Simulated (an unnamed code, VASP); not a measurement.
## One calculation of LuTeCl, two programs

```xyz
3
Lattice="3.9660 0.0000 0.0000 -1.9830 3.4346 0.0000 0.0000 0.0000 32.0000" Properties=species:S:1:pos:R:3 pbc="T T T"
Lu    0.0000    0.0000   16.0000
Te    0.0000    2.2897   17.8241
Cl    0.0000    2.2897   14.1759
```

The cell was built by a generator and needn't be a form met in nature.

Alike in both runs: task single point; functional PBE; dispersion D3(BJ); k mesh 6 × 6 × 1; occupations gaussian, width 0.1 eV; no spin polarisation.

|  | VASP | unnamed code |
| --- | --- | --- |
| version | VASP 6.6.1 | unnamed code |
| potentials or method | VASP PAW PBE potentials, release 64 (Lu, Te, Cl) | scalar-relativistic, plane waves, PAW |
| plane-wave cutoff (eV) | 520 | 420 |
| valence electrons in the cell | 38 | 48 |

```tsv
	VASP	unnamed code	unnamed code less VASP
gap on the k mesh at the Fermi level (eV)	1.09	1.09	0.000
least direct gap on the mesh (eV)	1.60	1.60	+0.002
rms of the force components (eV/Å)	0.253	0.258	+0.0052
```

Atom by atom the forces differ by 0.016 eV/Å (rms over components). The two sets of potentials don't hold the same shells in valence.

Caveats: spin-orbit coupling is left out, which moves the levels of the heavy elements.

Cost of the runs:

- unnamed code: 5 s of wall time on 2 threads of an Arm Neoverse V1, started by `dft run input.yaml --threads 2 --pin off --max-ram 4096MiB --backend cpu --events-out ev --progress --plain --runs-dir out`.

Each run was timed once on a shared host, so it is rough. A time includes anything else that the run computed. The unnamed code was a development build.
